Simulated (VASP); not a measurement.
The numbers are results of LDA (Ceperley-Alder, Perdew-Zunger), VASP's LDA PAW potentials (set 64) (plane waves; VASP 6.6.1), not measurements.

VASP ran on this input.

File POSCAR:
```
FePt
1
    2.7280000000     0.0000000000     0.0000000000
    0.0000000000     2.7280000000     0.0000000000
    0.0000000000     0.0000000000    17.6060000000
Fe Pt
2 2
Direct
 -0.0408060000  -0.0042530000   0.4495610000
 -0.0146980000  -0.0392720000   0.6566340000
  0.5060930000   0.5238380000   0.3423430000
  0.5494110000   0.5196870000   0.5514690000
```

**KPOINTS**
```
Automatic mesh
0
Gamma
5 5 1
0 0 0
```

### INCAR
```
# general
SYSTEM  = FePt
PREC    = Accurate
ENCUT   = 300
LREAL   = .FALSE.
LASPH   = .TRUE.

# electronic loop
EDIFF   = 1E-6
NELM    = 100
ALGO    = Normal
LMAXMIX = 6

# smearing
ISMEAR  = 1
SIGMA   = 0.1

# spin
ISPIN   = 2

# ions
ISIF    = 2

# output
LWAVE   = .FALSE.
LCHARG  = .FALSE.
LORBIT  = 11
```

POTCAR, in this order: Fe Pt (LDA.64 set). Program: vasp_std. The INCAR's line for the spin-polarised start is left out here.

The resulting files:

OSZICAR:
```
       N       E                     dE             d eps       ncg     rms          rms(c)
DAV:   1     0.215222556353E+03    0.21522E+03   -0.11276E+04  1352   0.843E+02
DAV:   2    -0.105896531406E+02   -0.22581E+03   -0.20742E+03  1452   0.254E+02
DAV:   3    -0.331877707170E+02   -0.22598E+02   -0.20160E+02  1888   0.859E+01
DAV:   4    -0.341533809108E+02   -0.96561E+00   -0.92079E+00  1574   0.176E+01
DAV:   5    -0.341734187344E+02   -0.20038E-01   -0.20025E-01  1680   0.266E+00    0.233E+01
DAV:   6    -0.594879535253E+02   -0.25315E+02   -0.13162E+02  1940   0.145E+02    0.593E+01
DAV:   7    -0.322501536045E+02    0.27238E+02   -0.91876E+01  2066   0.872E+01    0.149E+01
DAV:   8    -0.335578601999E+02   -0.13077E+01   -0.47743E+01  2044   0.638E+01    0.209E+01
DAV:   9    -0.392493569238E+02   -0.56915E+01   -0.32246E+01  2114   0.756E+01    0.419E+01
DAV:  10    -0.314302836194E+02    0.78191E+01   -0.16544E+01  2028   0.448E+01    0.126E+01
DAV:  11    -0.314960274569E+02   -0.65744E-01   -0.35171E+00  2036   0.191E+01    0.996E+00
DAV:  12    -0.309422716031E+02    0.55376E+00   -0.13872E+00  2054   0.153E+01    0.522E+00
DAV:  13    -0.308187077499E+02    0.12356E+00   -0.35075E-01  2016   0.916E+00    0.299E+00
DAV:  14    -0.308189155966E+02   -0.20785E-03   -0.96608E-02  2040   0.483E+00    0.235E+00
DAV:  15    -0.308556716142E+02   -0.36756E-01   -0.64568E-02  2000   0.322E+00    0.216E+00
DAV:  16    -0.308684751445E+02   -0.12804E-01   -0.26927E-02  1794   0.276E+00    0.115E+00
DAV:  17    -0.308667103492E+02    0.17648E-02   -0.23621E-02  2054   0.207E+00    0.547E-01
DAV:  18    -0.308675824331E+02   -0.87208E-03   -0.30570E-03  1978   0.987E-01    0.373E-01
DAV:  19    -0.308679517262E+02   -0.36929E-03   -0.68528E-04  2010   0.453E-01    0.246E-01
DAV:  20    -0.308684406604E+02   -0.48893E-03   -0.35123E-04  1830   0.233E-01    0.167E-01
DAV:  21    -0.308689306593E+02   -0.49000E-03   -0.13878E-04  1984   0.118E-01    0.117E-01
DAV:  22    -0.308694287389E+02   -0.49808E-03   -0.62701E-05  1828   0.104E-01    0.699E-02
DAV:  23    -0.308701582069E+02   -0.72947E-03   -0.11225E-04  1592   0.115E-01    0.420E-02
DAV:  24    -0.308704437773E+02   -0.28557E-03   -0.51844E-05  1524   0.370E-02    0.348E-02
DAV:  25    -0.308705019247E+02   -0.58147E-04   -0.14132E-05  1758   0.495E-02    0.208E-02
DAV:  26    -0.308705182360E+02   -0.16311E-04   -0.26049E-06  1176   0.156E-02    0.127E-02
DAV:  27    -0.308705304039E+02   -0.12168E-04   -0.11598E-06  1042   0.141E-02    0.698E-03
DAV:  28    -0.308705386250E+02   -0.82211E-05   -0.57301E-07   928   0.593E-03    0.444E-03
DAV:  29    -0.308705454733E+02   -0.68484E-05   -0.42286E-07   992   0.502E-03    0.199E-03
DAV:  30    -0.308705484616E+02   -0.29882E-05   -0.10445E-07   834   0.299E-03    0.116E-03
DAV:  31    -0.308705522419E+02   -0.37803E-05   -0.11072E-07   920   0.235E-03    0.830E-04
DAV:  32    -0.308705548468E+02   -0.26050E-05   -0.94105E-08   928   0.169E-03    0.109E-03
DAV:  33    -0.308705556651E+02   -0.81823E-06   -0.26718E-08   798   0.175E-03
   1 F= -.30870556E+02 E0= -.30870899E+02  d E =0.102989E-02  mag=     6.7003
```

File OUTCAR:
```
------------------------ aborting loop because EDIFF is reached ----------------------------------------
  FORCE on cell =-STRESS in cart. coord.  units (eV):
  Direction    XX          YY          ZZ          XY          YZ          ZX
  --------------------------------------------------------------------------------------
  Total       -5.7136885     -5.5219985     -3.6986199      0.2656682      0.5994610     -0.1683574
  in kB      -69.8679034    -67.5238877    -45.2273202      3.2486338      7.3303057     -2.0587013
  external PRESSURE =     -60.8730371 kB  Pullay stress =       0.0000000 kB
  volume of cell :      131.02
      direct lattice vectors                 reciprocal lattice vectors
     2.728000000  0.000000000  0.000000000     0.366568915  0.000000000  0.000000000
     0.000000000  2.728000000  0.000000000     0.000000000  0.366568915  0.000000000
     0.000000000  0.000000000 17.606000000     0.000000000  0.000000000  0.056798819
 POSITION                                       TOTAL-FORCE (eV/Angst)
 -----------------------------------------------------------------------------------
      2.61668      2.71640      7.91497         0.754504      0.242211     -1.272923
      2.68790      2.62087     11.56070         0.307987      0.342434     -0.670909
      1.38062      1.42903      6.02729        -0.167600     -0.108086      1.242192
      1.49879      1.41771      9.70916        -0.894890     -0.476559      0.701639
 -----------------------------------------------------------------------------------
    total drift:                               -0.002201     -0.001410     -0.000025
  FREE ENERGIE OF THE ION-ELECTRON SYSTEM (eV)
  ---------------------------------------------------
  free  energy   TOTEN  =       -30.8705556651 eV

  energy  without entropy=      -30.8715855539  energy(sigma->0) =      -30.87089896

 total charge

# of ion       s       p       d       tot
------------------------------------------
    1        0.424   0.461   6.135   7.020
    2        0.406   0.314   6.120   6.840
    3        0.674   0.418   8.055   9.147
    4        0.726   0.688   8.063   9.476
--------------------------------------------------
tot          2.230   1.880  28.373  32.483

 magnetization (x)

# of ion       s       p       d       tot
------------------------------------------
    1        0.008   0.002   2.900   2.910
    2        0.008   0.003   2.982   2.993
    3       -0.015  -0.020   0.221   0.186
    4       -0.019  -0.042   0.520   0.459
--------------------------------------------------
tot         -0.018  -0.057   6.623   6.548
```
(Selected blocks of OUTCAR.)

At this cut-off the stress carries a Pulay error, which pulls relaxed volumes low. The cell holds a wide vacuum, so values per volume refer to the whole cell.  The run has a spin-polarised start.

The cell is a thin slab of alternating Fe and Pt layers with vacuum, cut from tetragonal FePt. Its atoms are displaced at random from their sites and weren't relaxed, so the forces are large. The Fe moments are parallel.
